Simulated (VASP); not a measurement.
Given:

```yaml
crystal:
  lattice:
    - [0.00000, 3.24304, 3.24304]
    - [3.24304, 0.00000, 3.24304]
    - [3.24304, 3.24304, 0.00000]
  atoms:
    - { symbol: Mg, position: [0.25000, 0.25000, 0.25000] }
    - { symbol: Mg, position: [0.75000, 0.75000, 0.75000] }
    - { symbol: Si, position: [0.00000, 0.00000, 0.00000] }
```

The numbers are results of PBE GGA, VASP's PBE PAW potentials (set 64) (plane waves; VASP), not measurements. Numerical set-up: 300 eV cut-off, 7×7×7 Γ-centred mesh, Fermi-Dirac smearing of 0.010 eV, potentials Mg Si.

Task: Give the stress tensor in GPa (positive for a compressed cell).

Result: 
```
-2.89   0.00   0.00
 0.00  -2.89   0.00
 0.00   0.00  -2.89
```
The pressure is its mean diagonal, -2.89 GPa.

The structure comes from a computed database's Mg2Si entry; how it stands against other phases isn't given here. The cell was not relaxed at this level.
